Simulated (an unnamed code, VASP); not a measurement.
Be5Sn in VASP and in the unnamed code

Contents of INCAR:

```
PREC = Accurate
ENCUT = 600
EDIFF = 1E-6
ISMEAR = 0
SIGMA = 0.1
LREAL = F
LASPH = T
NELM = 60
ALGO = Normal
ISIF = 3
LWAVE = F
LCHARG = F
GGA = PS
IBRION = 2
NSW = 100
EDIFFG = -0.05
```

File KPOINTS:

```
regular mesh
0
Gamma
  6 6 6
```

The input POSCAR:

```
Be5Sn
1.0
    4.3206866383      0.0000000000      0.0000000000
   -2.1603433191      3.7418243905      0.0000000000
    0.0000000000      0.0000000000      3.2884490798
Be Sn
5 1
Direct
    0.3333333333      0.6666666667      0.0000000000
    0.6666666667      0.3333333333      0.0000000000
    0.5000000000      0.0000000000      0.5000000000
    0.5000000000      0.5000000000      0.5000000000
    0.0000000000      0.5000000000      0.5000000000
    0.0000000000      0.0000000000      0.0000000000
```

Input for the unnamed code:

```yaml
crystal:
  lattice:
    - [4.3206866383, 0.0, 0.0]
    - [-2.1603433191, 3.7418243905, 0.0]
    - [0.0, 0.0, 3.2884490798]
  atoms:
    - { symbol: Be, position: [0.3333333333, 0.6666666667, 0.0] }
    - { symbol: Be, position: [0.6666666667, 0.3333333333, 0.0] }
    - { symbol: Be, position: [0.5, 0.0, 0.5] }
    - { symbol: Be, position: [0.5, 0.5, 0.5] }
    - { symbol: Be, position: [0.0, 0.5, 0.5] }
    - { symbol: Sn, position: [0.0, 0.0, 0.0] }
basis:
  ecutwfc: 420
kpoints:
  mp_grid: { grid: [6, 6, 6] }
hamiltonian:
  xc: pbesol
scf:
  occupations: { method: gaussian, width: 0.1 }
output:
  forces: true
  stress: true
  eigenvalues: true
relax:
  adjacent_minimum: "off"
  f_tol: 0.05
  max_steps: 80
  cell: { stress_tol: 0.5 }
```

The cell comes from a database or a generator and needn't be the stable form of this composition.

Alike in both runs: task relaxation of cell and atoms; functional PBEsol; k mesh 6 × 6 × 6; occupations gaussian, width 0.1 eV; no spin polarisation.

|  | VASP | unnamed code |
| --- | --- | --- |
| version | VASP 6.6.1 | unnamed code |
| potentials or method | VASP PAW PBE potentials, release 64 (Be, Sn_d) | scalar-relativistic, plane waves, PAW |
| plane-wave cutoff (eV) | 600 | 420 |
| valence electrons in the cell | 24 | 24 |

```csv
,VASP,unnamed code,unnamed code less VASP
"gap on the k mesh at the Fermi level, each at its own relaxed structure (eV)",none,none,-
relaxed volume (Å³/atom),11.05,11.06,+0.005
relaxed cell length with the largest relative difference (Å),3.595,3.605,+0.0098
energy change over the relaxation (meV/atom),-181,-178,+3.4
```

A gap of «none» marks a metal or a gap that the smearing closes.

Caveats: the volume moved by over 15 % (VASP); the PAW data sets were made with another functional, which shifts forces and pressure a little (VASP).
